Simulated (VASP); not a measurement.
These are PBE GGA, VASP's PBE PAW potentials (set 64) (plane waves; VASP) values and carry that method's errors.

VASP input:

KPOINTS:
```
Automatic mesh
0
Gamma
18 18 10
0 0 0
```

INCAR:
```
# general
SYSTEM=Be
PREC  =Accurate
ENCUT =480   # plane-wave cut-off (eV)
LREAL =.False.
LASPH =.True.

# electronic loop
EDIFF =1E-7   # SCF stop (eV)
NELM  =100   # most electronic steps
ALGO  =Normal   # blocked Davidson

# smearing
ISMEAR=1   # Methfessel-Paxton
SIGMA =0.1   # width (eV)

# functional
GGA   =PE   # PBE

# ions
ISIF  =2   # forces and stress, cell fixed

# output
LWAVE =.False.
LCHARG=.False.
```

POSCAR:
```
Be
1
    1.1333528341    -1.9630245222     0.0000000000
    1.1333528341     1.9630245222     0.0000000000
    0.0000000000     0.0000000000     3.5574884883
Be
2
Direct
  0.3333330000   0.6666670000   0.2500000000
  0.7176087987   0.2823912013   0.7500000000
```

POTCAR, in this order: Be (PBE.64 set). Program: vasp_std.

Problem. Predict the energy per atom (σ→0), largest force, band gap (on the k-mesh).

Solution. 
* **energy per atom (σ→0)**: -3.735 eV/atom
* **band gap (on the k-mesh)**: none (metal, semimetal or under 0.01 eV)
* **largest force**: 0.537 eV/Å

OSZICAR:
```
...
DAV:   4    -0.753501347993E+01   -0.48862E-04   -0.48861E-04  9690   0.132E-01
DAV:   5    -0.753501349461E+01   -0.14687E-07   -0.15405E-07  8418   0.157E-03    0.123E+00
DAV:   6    -0.748830694030E+01    0.46707E-01   -0.65012E-03  7374   0.117E+00    0.752E-01
DAV:   7    -0.746973815167E+01    0.18569E-01   -0.71588E-03  7470   0.121E+00    0.304E-02
DAV:   8    -0.746972131461E+01    0.16837E-04   -0.14780E-05  9750   0.436E-02    0.969E-03
DAV:   9    -0.746972007539E+01    0.12392E-05   -0.26482E-06  8088   0.198E-02    0.968E-04
DAV:  10    -0.746972010067E+01   -0.25275E-07   -0.35046E-09  7938   0.543E-04
   1 F= -.74697201E+01 E0= -.74697149E+01  d E =-.157082E-04
```

The compound is Be in the hcp structure. This cell was strained or had an atom moved on purpose.
